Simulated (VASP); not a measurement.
A convergence study with VASP on FeO (space group no. 225 when undisturbed): a few settings are varied, all else stays as given below, so the limit is that of these other settings. One atom is moved off its site, so that forces are finite.

```
FeO
1.0
    4.31701     2.15850     2.15850
    2.15850     4.31701     2.15850
    2.15850     2.15850     4.31701
Fe O
2 2
Direct
  0.00334   0.00334   0.00334
  0.50000   0.50000   0.50000
  0.25000   0.25000   0.25000
  0.75000   0.75000   0.75000
```
Starting moments (μB, in the order of the record's atoms Fe Fe O O): 4.0 -4.0 0.0 0.0.

Calculation: PBEsol GGA, VASP's PBE PAW potentials (set 64) (plane waves; VASP 6.6.1). The last row used: 400 eV cut-off, 9×9×9 Γ-centred mesh, Fermi-Dirac smearing of 0.010 eV, potentials Fe O.

```
setting      E (eV/atom)  pressure (GPa)  largest force (eV/Å)  moment (μB)  irreducible k-points
-----------  -----------  --------------  --------------------  -----------  --------------------
NBANDS = 14      -7.8954          -15.97                 0.433        0.000                    85
NBANDS = 15      -7.9013          -16.13                 0.485       -0.005                    85
NBANDS = 16      -7.9015          -16.24                 0.486       -0.005                    85
NBANDS = 17      -7.9015          -16.24                 0.487       -0.005                    85
NBANDS = 18      -7.9015          -16.26                 0.487       -0.005                    85
NBANDS = 20      -7.9015               ?                 0.486       -0.006                    85
NBANDS = 24      -7.9015          -16.27                 0.486       -0.006                    85
NBANDS = 30      -7.9015          -16.22                 0.487       -0.005                    85
NBANDS = 46      -7.9015          -16.23                 0.487       -0.005                    85
```

Question: Complete the blanks.

Answer: 
- NBANDS = 20, pressure (GPa): -16.28

VASP warned of too few bands at NBANDS = 14; NBANDS = 15; NBANDS = 16.

Left out are rungs that failed or repeat a setting and relaxations that didn't move; long series are thinned to 24 rows.

The structure is a typed FeO crystal (space group no. 225). The cell was not relaxed at this level, it is distorted from the ideal structure. The spin order is the one that the start imposed; others were not tried in this run. Only at NBANDS = 14 to 16 did VASP warn that the highest band is occupied, so that more bands are needed.
